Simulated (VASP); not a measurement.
# Ti2Al3Ni (P4/mmm) in VASP: further runs

Runs on Ti2Al3Ni. Level: PBE. Tasks: single point.

All numbers are computed with VASP 6.6.1; they aren't measurements. Logs are shortened: lines on timing, memory, paths and dates and some standing lists are left out, and cuts for length are marked.

**1. The cell of the first run**

It takes space group P4/mmm (No. 123, tetragonal). Conventional cell: a = 3.550 Å, b = 3.550 Å, c = 7.883 Å, α = 90.00°, β = 90.00°, γ = 90.00°. Within 2.1 Å of Ti (site symmetry 4mm) lie 1 Al at 1.57 Å. Al (site symmetry 4/mmm) has 2 Ti at 1.57 Å within 2.1 Å. Within 3.3 Å of Al (site symmetry 4/mmm) lie 4 Ni at 2.51 Å. Within 3.3 Å of Al (site symmetry 4/mmm) lie 4 Al at 2.51 Å and 8 Ti at 2.96 Å. Within 3.1 Å of Ni (site symmetry 4/mmm) lie 2 Ti at 2.37 Å and 4 Al at 2.51 Å.

The cell was generated, and may not be a known phase.

**2. Single point, PBE, collinear spin, ferromagnetic start**

Input file INCAR:

```
  PREC = Accurate
  ENCUT = 600
  EDIFF = 1E-6
  ISMEAR = 0
  SIGMA = 0.1
  LREAL = F
  LASPH = T
  NELM = 200
  ALGO = Normal
  ISIF = 2
  LWAVE = F
  LCHARG = T
  ISPIN = 2
  MAGMOM = 0 0 0 0 0 2
  LORBIT = 11
  LMAXMIX = 4
  GGA = PE
  LELF = T
  LVHAR = T
  NBANDS = 34
  GGA_COMPAT = F
```

Input file KPOINTS:

```
Automatic mesh
0
Gamma
  6 6 2
```

Input file POSCAR:

```
Ti2Al3Ni
1.0
    3.5503199900      0.0000000000      0.0000000000
    0.0000000000      3.5503199900      0.0000000000
    0.0000000000      0.0000000000      7.8826048900
Ti Al Ni
2 3 1
Direct
    0.0000000000      0.0000000000      0.3007255000
    0.0000000000      0.0000000000      0.6992745000
    0.0000000000      0.0000000000      0.5000000000
    0.5000000000      0.5000000000      0.0000000000
    0.5000000000      0.5000000000      0.5000000000
    0.0000000000      0.0000000000      0.0000000000
```

Potentials or basis: VASP PAW PBE potentials, release 64 (Ti_sv, Al, Ni).

The run is started by

```sh
$ cat potpaw_PBE.64/Ti_sv/POTCAR potpaw_PBE.64/Al/POTCAR potpaw_PBE.64/Ni/POTCAR > POTCAR
$ mpirun -np 1 vasp_std > vasp.out
```

OUTCAR:

```text
PREC = Accurate
   ENCUT = 600
   EDIFF = 1E-6
   ISMEAR = 0
   LREAL = F
   LASPH = T
   NELM = 200
   ISIF = 2
   ISPIN = 2
   LORBIT = 11
   GGA = PE

 ion  position               nearest neighbor table
   1  0.000  0.000  0.301-   3 1.57   6 2.37   5 2.96   5 2.96   5 2.96   5 2.96
   2  0.000  0.000  0.699-   3 1.57   6 2.37   5 2.96   5 2.96   5 2.96   5 2.96
   3  0.000  0.000  0.500-   1 1.57   2 1.57   5 2.51   5 2.51   5 2.51   5 2.51
   4  0.500  0.500  0.000-   6 2.51   6 2.51   6 2.51   6 2.51
   5  0.500  0.500  0.500-   3 2.51   3 2.51   3 2.51   3 2.51   2 2.96   2 2.96   1 2.96   2 2.96
                             1 2.96   1 2.96   2 2.96   1 2.96
   6  0.000  0.000  0.000-   1 2.37   2 2.37   4 2.51   4 2.51   4 2.51   4 2.51

 -----------------------------------------------------------------------------
|                                                                             |
|           W    W    AA    RRRRR   N    N  II  N    N   GGGG   !!!           |
|           W    W   A  A   R    R  NN   N  II  NN   N  G    G  !!!           |
|           W    W  A    A  R    R  N N  N  II  N N  N  G       !!!           |
|           W WW W  AAAAAA  RRRRR   N  N N  II  N  N N  G  GGG   !            |
|           WW  WW  A    A  R   R   N   NN  II  N   NN  G    G                |
|           W    W  A    A  R    R  N    N  II  N    N   GGGG   !!!           |
|                                                                             |
|     The distance between some ions is very small. Please check the          |
|     nearest-neighbor list in the OUTCAR file.                               |
|     I HOPE YOU KNOW WHAT YOU ARE DOING!                                     |
|                                                                             |
 -----------------------------------------------------------------------------

  LATTYP: Found a simple tetragonal cell.
 ALAT       =     3.5503199900
 C/A-ratio  =     2.2202519526

  Lattice vectors:

 A1 = (   3.5503199900,   0.0000000000,   0.0000000000)
 A2 = (   0.0000000000,   3.5503199900,   0.0000000000)
 A3 = (   0.0000000000,   0.0000000000,   7.8826048900)

Analysis of symmetry for initial positions (statically):
=====================================================================
 Subroutine PRICEL returns:
 Original cell was already a primitive cell.

 Routine SETGRP: Setting up the symmetry group for a
 simple tetragonal supercell.

 Subroutine GETGRP returns: Found 16 space group operations
 (whereof 16 operations were pure point group operations)
 out of a pool of 16 trial point group operations.

The static configuration has the point symmetry D_4h.

Analysis of symmetry for dynamics (positions and initial velocities):
=====================================================================
 Subroutine PRICEL returns:
 Original cell was already a primitive cell.

 Routine SETGRP: Setting up the symmetry group for a
 simple tetragonal supercell.

 Subroutine GETGRP returns: Found 16 space group operations
 (whereof 16 operations were pure point group operations)
 out of a pool of 16 trial point group operations.

The dynamic configuration has the point symmetry D_4h.

Analysis of structural, dynamic, and magnetic symmetry:
=====================================================================
 Subroutine PRICEL returns:
 Original cell was already a primitive cell.

 Routine SETGRP: Setting up the symmetry group for a
 simple tetragonal supercell.

 Subroutine GETGRP returns: Found 16 space group operations
 (whereof 16 operations were pure point group operations)
 out of a pool of 16 trial point group operations.

The overall configuration has the point symmetry D_4h.

 Subroutine INISYM returns: Found 16 space group operations
 (whereof 16 operations are pure point group operations),
 and found     1 'primitive' translations

----------------------------------------------------------------------------------------

                                     Primitive cell

  volume of cell :      99.3584

  direct lattice vectors                    reciprocal lattice vectors
     3.550319990  0.000000000  0.000000000     0.281664752  0.000000000  0.000000000
     0.000000000  3.550319990  0.000000000     0.000000000  0.281664752  0.000000000
     0.000000000  0.000000000  7.882604890     0.000000000  0.000000000  0.126861617

  length of vectors
[... 74 lines left out ...]
   NGXF,Y,Z  is equivalent  to a cutoff of  26.22, 26.22, 27.00 a.u.
 SYSTEM =  unknown system
   PREC   = accura    normal or accurate (medium, high low for compatibility)
   ISTART =      0    job   : 0-new  1-cont  2-samecut
   ICHARG =      2    charge: 1-file 2-atom 10-const
   ISPIN  =      2    spin polarized calculation?
   LNONCOLLINEAR =      F non collinear calculations
   LSORBIT =      F    spin-orbit coupling
   LASPH  =      T    aspherical Exc in radial PAW
   ENCUT  =  600.0 eV  44.10 Ry    6.64 a.u.   7.09  7.09 15.74*2*pi/ulx,y,z
   NELM   =    200;   NELMIN=  2; NELMDL= -5     # of ELM steps
   EDIFF  = 0.1E-05   stopping-criterion for ELM
   LREAL  =      F    real-space projection
   EDIFFG = 0.1E-04   stopping-criterion for IOM
   NSW    =      0    number of steps for IOM
   IBRION =     -1    ionic relax: 0-MD 1-quasi-New 2-CG
   NFREE  =      0    steps in history (QN), initial steepest desc. (CG)
   ISIF   =      2    stress and relaxation
   ISYM   =      2    0-nonsym 1-usesym 2-fastsym
   POTIM  = 0.5000    time-step for ionic-motion
   TEBEG  =    0.0;   TEEND  =   0.0 temperature during run
   PSTRESS=    0.0 pullay stress
   NELECT =      43.0000    total number of electrons
   NUPDOWN=      -1.0000    fix difference up-down
   EMIN   =  10.00;   EMAX   =-10.00  energy-range for DOS
   EFERMI =   0.00;   METHOD = LEGACY
   ISMEAR =     0;   SIGMA  =   0.10  broadening in eV -4-tet -1-fermi 0-gaus
   EFERMI_NEDOS =   21; number of points for ismear=-14 and -15
   IALGO  =     38    algorithm
   IMIX   =      4    mixing-type and parameters
     AMIX     =   0.40;   BMIX     =  1.00
     AMIX_MAG =   1.60;   BMIX_MAG =  1.00
  volume/ion in A,a.u.               =      16.56       111.75
  Fermi-wavevector in a.u.,A,eV,Ry     =   1.238310  2.340067 20.863334  1.533412
  Thomas-Fermi vector in A             =   2.372841
   LORBIT       =     11    0 simple, 1 ext, 2 COOP (PROOUT), +10 PAW based schemes
   GGA     = PE    functional components
   LHFCALC =     F    Hartree Fock is set to
   AEXX    =    0.0000 exact exchange contribution
   IVDW    =     0    specifies the selected vdW correction
   LEPSILON=     F    determine dielectric tensor
   LRPA    =     F    only Hartree local field effects (RPA)
 spin polarized calculation
 Gauss-broadening in eV      SIGMA  =   0.10
  energy-cutoff  :      600.00
  volume of cell :       99.36
 maximum number of plane-waves:      3336
   NGX = 15   NGY = 15   NGZ = 31

 number of electron      43.0000014 magnetization       0.0048632

 number of electron      43.0000014 magnetization      -0.0001947

 Free energy of the ion-electron system (eV)
  ---------------------------------------------------
  ext. energy  EPLUGINS =         0.00000000
  ---------------------------------------------------
  free energy    TOTEN  =       -12.19491802 eV

  energy without entropy =      -12.15096905  energy(sigma->0) =      -12.17294354

 E-fermi :   7.2786     XC(G=0): -10.5301

 val. band max:        7.2764920469   @ k =   0.5000   0.0000   0.0000
 cond. band min:       7.2812210486   @ k =   0.3333   0.3333   0.0000
 fundamental gap:      0.0047290017
 Fermi energy:         7.2785734329

 spin component 1

 k-point     1 :       0.0000    0.0000    0.0000
  band No.  band energies     occupation
      1     -49.5205      1.00000
      2     -49.3847      1.00000
      3     -26.4776      1.00000
      4     -26.0906      1.00000
      5     -25.5979      1.00000
      6     -25.5979      1.00000
[... 709 lines left out ...]
     32      11.4980      0.00000
     33      11.5115      0.00000
 Fermi energy:         7.2785734329

 spin component 2

 k-point     1 :       0.0000    0.0000    0.0000
  band No.  band energies     occupation
      1     -49.5207      1.00000
      2     -49.3849      1.00000
      3     -26.4778      1.00000
      4     -26.0908      1.00000
      5     -25.5981      1.00000
      6     -25.5981      1.00000
[... 709 lines left out ...]
     32      11.4979      0.00000
     33      11.5114      0.00000
 [bands above 33 left out]

------------------------ aborting loop because EDIFF is reached ----------------------------------------

  FORCE on cell =-STRESS in cart. coord.  units (eV):
  Direction    XX          YY          ZZ          XY          YZ          ZX
  --------------------------------------------------------------------------------------
  -------------------------------------------------------------------------------------
  Total       -3.7098837     -3.7098837     84.2925063      0.0000000     -0.0000000      0.0000000
  in kB      -59.8227151    -59.8227151   1359.2357710      0.0000000     -0.0000000      0.0000000
  external PRESSURE =     413.1967802 kB  Pullay stress =       0.0000000 kB

 VOLUME and BASIS-vectors are now :
 -----------------------------------------------------------------------------
  energy-cutoff  :      600.00
  volume of cell :       99.36
      direct lattice vectors                 reciprocal lattice vectors
     3.550319990  0.000000000  0.000000000     0.281664752  0.000000000  0.000000000
     0.000000000  3.550319990  0.000000000     0.000000000  0.281664752  0.000000000
     0.000000000  0.000000000  7.882604890     0.000000000  0.000000000  0.126861617

 POSITION                                       TOTAL-FORCE (eV/Angst)
 -----------------------------------------------------------------------------------
      0.00000      0.00000      2.37050         0.000000      0.000000    -28.134027
      0.00000      0.00000      5.51210         0.000000     -0.000000     28.134027
      0.00000      0.00000      3.94130         0.000000     -0.000000      0.000000
      1.77516      1.77516      0.00000         0.000000     -0.000000      0.000000
      1.77516      1.77516      3.94130         0.000000     -0.000000      0.000000
      0.00000      0.00000      0.00000         0.000000     -0.000000      0.000000
 -----------------------------------------------------------------------------------
    total drift:                               -0.000000     -0.000000      0.000000

  FREE ENERGIE OF THE ION-ELECTRON SYSTEM (eV)
  ---------------------------------------------------
  free  energy   TOTEN  =       -12.1949180169 eV

  energy  without entropy=      -12.1509690535  energy(sigma->0) =      -12.17294354

 total charge

# of ion       s       p       d       tot
------------------------------------------
    1        2.211   6.098   2.521  10.830
    2        2.211   6.098   2.521  10.830
    3        0.629   0.768   0.000   1.396
    4        0.413   0.304   0.000   0.718
    5        0.401   0.411   0.000   0.811
    6        0.574   0.376   8.398   9.348
--------------------------------------------------
tot          6.438  14.055  13.439  33.932

 magnetization (x)

# of ion       s       p       d       tot
------------------------------------------
    1       -0.000  -0.000  -0.000  -0.000
    2       -0.000  -0.000  -0.000  -0.000
    3       -0.000  -0.000   0.000  -0.000
    4       -0.000   0.000   0.000  -0.000
    5        0.000  -0.000   0.000  -0.000
    6        0.000  -0.000   0.000   0.000
--------------------------------------------------
tot         -0.000  -0.000  -0.000  -0.000
```

Wall time 3.8 min (1 thread of AMD EPYC 9755, shared host); peak memory 0.3 GiB.

What came out:

```yaml
Free_energy: -12.1949 eV
Pressure: 41.3 GPa
Largest_force: 28.134 eV/Å
Net_moment: 0.00 μB per cell
Valence_electrons_inside_the_program's_atomic_spheres: Ti 10.83; Al 1.40, 0.72, 0.81; Ni 9.35
```

Forces in eV/Å, atoms in the order of the input:
```
Ti    0.000   0.000 -28.134
Ti    0.000   0.000  28.134
Al    0.000   0.000   0.000
Al    0.000   0.000   0.000
Al    0.000   0.000   0.000
Ni    0.000   0.000   0.000
```

Levels at points of the mesh, in eV from the Fermi level:
Spin up:
| k point | band 17 | band 18 | band 19 | band 20 | band 21 | band 22 | band 23 | band 24 | band 25 | band 26 |
| --- | --- | --- | --- | --- | --- | --- | --- | --- | --- | --- |
| (0.00, 0.00, 0.00) | -1.73 | -1.73 | -0.97 | -0.59 | -0.45 | 0.13 | 0.48 | 0.48 | 1.42 | 1.85 |
| (0.50, 0.00, 0.00) | -1.34 | -1.30 | -1.11 | -1.10 | 0.00 | 0.17 | 0.19 | 0.46 | 0.58 | 1.03 |
| (0.50, 0.50, 0.00) | -2.11 | -1.66 | -1.61 | -1.36 | -0.17 | -0.11 | -0.11 | 0.71 | 0.80 | 2.20 |
| (0.00, 0.00, 0.50) | -1.88 | -1.30 | -1.30 | -1.05 | -0.67 | -0.03 | -0.03 | 0.20 | 1.41 | 1.86 |
| (0.50, 0.00, 0.50) | -1.32 | -1.23 | -0.73 | -0.46 | -0.32 | -0.03 | 0.04 | 0.18 | 0.74 | 1.06 |
| (0.50, 0.50, 0.50) | -2.24 | -2.24 | -1.36 | -1.26 | -0.65 | 0.05 | 0.05 | 1.09 | 1.36 | 1.68 |
Spin down:
| k point | band 19 | band 20 | band 21 | band 22 | band 23 | band 24 |
| --- | --- | --- | --- | --- | --- | --- |
| (0.00, 0.00, 0.00) | -0.97 | -0.59 | -0.45 | 0.13 | 0.48 | 0.48 |
| (0.50, 0.00, 0.00) | -1.11 | -1.10 | 0.00 | 0.17 | 0.19 | 0.46 |
| (0.50, 0.50, 0.00) | -1.61 | -1.36 | -0.17 | -0.11 | -0.11 | 0.71 |
| (0.00, 0.00, 0.50) | -1.30 | -1.05 | -0.68 | -0.04 | -0.04 | 0.20 |
| (0.50, 0.00, 0.50) | -0.73 | -0.46 | -0.32 | -0.03 | 0.04 | 0.18 |
| (0.50, 0.50, 0.50) | -1.36 | -1.26 | -0.65 | 0.05 | 0.05 | 1.09 |

Caveat: the k points lie up to 0.40 Å⁻¹ apart; atoms lie so close that the PAW spheres overlap strongly, which falsifies energies and pressures; the moments typed at the start vanished in this run; forces of over 1 eV/Å act on the atoms, so gaps and moduli don't describe the material at rest.

**3. Single point, PBE, collinear spin, ferromagnetic start**

This run uses another cell than the first one, of 19.30 Å³/atom.

Input file INCAR:

```
PREC = Accurate
ENCUT = 600
EDIFF = 1E-6
ISMEAR = 0
SIGMA = 0.1
LREAL = F
LASPH = T
NELM = 200
ALGO = Normal
ISIF = 2
LWAVE = F
LCHARG = F
ISPIN = 2
MAGMOM = 0 0 0 0 0 2
LORBIT = 11
LMAXMIX = 4
GGA = PE
NBANDS = 34
GGA_COMPAT = F
```

KPOINTS is that of step 2.

Input file POSCAR:

```
Ti2Al3Ni
1.0
    3.4332799551      0.0000000000      0.0000000000
    0.0000000000      3.4332799551      0.0000000000
    0.0000000000      0.0000000000      9.8244276387
Ti Al Ni
2 3 1
Direct
    0.0000000000      0.0000000000      0.2382219026
    0.0000000000      0.0000000000      0.7617780974
    0.0000000000      0.0000000000      0.5000000000
    0.5000000000      0.5000000000      0.0000000000
    0.5000000000      0.5000000000      0.5000000000
    0.0000000000      0.0000000000      0.0000000000
```

Potentials or basis: VASP PAW PBE potentials, release 64 (Ti_sv, Al, Ni).

The run is started by

```sh
$ cat potpaw_PBE.64/Ti_sv/POTCAR potpaw_PBE.64/Al/POTCAR potpaw_PBE.64/Ni/POTCAR > POTCAR
$ mpirun -np 1 vasp_std > vasp.out
```

Run time: 5.4 min. Hardware: 1 thread of AMD EPYC 9755, shared host; peak memory 0.34 GiB.

The run converged. Its results:

```yaml
Free_energy: -28.9820 eV
Pressure: -0.6 GPa
Largest_force: 0.030 eV/Å
Net_moment: 0.00 μB per cell
Valence_electrons_inside_the_program's_atomic_spheres: Ti 10.10; Al 0.95, 0.75, 0.83; Ni 9.48
```

Forces on the atoms (eV/Å):
```
Ti   0.000  0.000  0.030
Ti   0.000  0.000 -0.030
Al   0.000  0.000  0.000
Al   0.000  0.000  0.000
Al   0.000  0.000  0.000
Ni   0.000  0.000  0.000
```

Stress tensor (GPa, compression positive):
```
-0.73  0.00  0.00
 0.00 -0.73  0.00
 0.00  0.00 -0.50
```

Levels at points of the mesh, in eV from the Fermi level:
Spin up:
```csv
k point,band 17,band 18,band 19,band 20,band 21,band 22,band 23,band 24,band 25,band 26
"(0.00, 0.00, 0.00)",-2.12,-1.59,-0.37,-0.35,-0.34,0.16,0.16,1.26,1.26,1.53
"(0.50, 0.00, 0.00)",-2.16,-1.66,-1.48,-0.31,-0.29,0.34,0.79,0.87,0.88,1.06
"(0.50, 0.50, 0.00)",-2.44,-2.44,-1.55,-1.33,-0.65,-0.59,-0.38,0.14,0.14,1.72
"(0.00, 0.00, 0.50)",-2.15,-0.81,-0.45,-0.42,-0.26,0.48,0.48,0.60,0.60,1.53
"(0.50, 0.00, 0.50)",-1.64,-1.57,-1.05,-0.82,-0.06,0.16,0.30,0.84,0.91,0.94
"(0.50, 0.50, 0.50)",-2.48,-2.48,-1.55,-1.02,-0.97,-0.57,0.27,0.27,1.14,1.16
```
Spin down:
```
           k point  band 18  band 19  band 20  band 21  band 22  band 23  band 24  band 25
(0.00, 0.00, 0.00)    -1.59    -0.37    -0.35    -0.34     0.16     0.16     1.26     1.26
(0.50, 0.00, 0.00)    -1.66    -1.48    -0.31    -0.29     0.34     0.79     0.87     0.88
(0.50, 0.50, 0.00)    -2.44    -1.55    -1.33    -0.65    -0.59    -0.38     0.14     0.14
(0.00, 0.00, 0.50)    -0.81    -0.45    -0.42    -0.26     0.48     0.48     0.60     0.60
(0.50, 0.00, 0.50)    -1.57    -1.05    -0.82    -0.06     0.16     0.31     0.84     0.91
(0.50, 0.50, 0.50)    -2.48    -1.55    -1.02    -0.97    -0.57     0.27     0.27     1.14
```

Caveat: the moments typed at the start vanished in this run.
